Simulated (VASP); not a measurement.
```yaml
crystal:
  lattice:
    - [3.74500, 0.00000, 0.00000]
    - [-1.87250, 3.24327, 0.00000]
    - [0.00000, 0.00000, 5.21961]
  atoms:
    - { symbol: Ge, position: [0.00000, 0.00000, 0.00000] }
    - { symbol: Ge, position: [0.00000, 0.00000, 0.50000] }
    - { symbol: Si, position: [0.33333, 0.66667, 0.25000] }
    - { symbol: Si, position: [0.66667, 0.33333, 0.75000] }
```

The base run (VASP): PBE GGA, plane waves, VASP's PBE PAW potentials (set 64). Settings: 400 eV cut-off, 9×9×6 Γ-centred mesh, first-order Methfessel-Paxton smearing of 0.10 eV, potentials Ge_d Si.

The k-point mesh is varied; ΔE counts from the most expensive setting. That is not the densest mesh: KSPACING = 0.16 is denser and lies 10.4 meV/atom away, so the zero is no converged limit and ΔE is not the error of a mesh. The base run took about 30 core-seconds. The timings are rough (shared machines, no repeats); factors under 2 mean little.

The base run's pressure lies -0.28 GPa from that at 750 eV (Pulay error).

| setting | cost over the base run | electronic steps | ΔE (meV/atom) | pressure (GPa) |
|---|---|---|---|---|
| KGAMMA = .TRUE., KSPACING = 0.6, KPOINTS file removed | about 1/4 | 11 | -30.2 | 19.23 |
| KGAMMA = .TRUE., KSPACING = 0.35, KPOINTS file removed | within a factor of 2 | 11 | 11.7 | 18.82 |
| KGAMMA = .TRUE., KSPACING = 0.25, KPOINTS file removed | within a factor of 2 | 11 | -11.6 | 19.02 |
| base run | reference | 11 | 9.1 | 19.09 |
| KGAMMA = .TRUE., KSPACING = 0.16, KPOINTS file removed | about 2 times | 11 | 10.4 | 19.13 |
| KGAMMA = .FALSE., KSPACING = 0.2, KPOINTS file removed | about 3 times | 11 | 0.0 | 19.21 |

Left out are runs that failed, have no time on record or changed the cell.

The structure was generated: SiGe was put into the NiAs type (P6_3/mmc), which need not be its known phase. The cell was not relaxed at this level.
